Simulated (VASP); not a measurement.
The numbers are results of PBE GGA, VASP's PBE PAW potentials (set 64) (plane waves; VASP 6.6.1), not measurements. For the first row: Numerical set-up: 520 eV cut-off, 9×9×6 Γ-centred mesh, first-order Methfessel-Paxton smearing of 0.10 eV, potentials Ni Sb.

| system | energy (eV/atom) |
|---|---|
| NiSb (NiAs type) | -5.0781 |
| Ni (fcc) | -5.4720 |
| Sb (a7) | -4.1476 |

The references are the elements' solids at the same level; no temperature or zero-point terms are added.  Spin-orbit coupling is left out.

**Question.** What is the formation energy per atom of NiSb?

**Answer.** The references average (2×(-5.4720) + 2×(-4.1476))/4 = -4.8098 eV, so the formation energy is -5.0781 − (-4.8098) = -0.268 eV/atom.
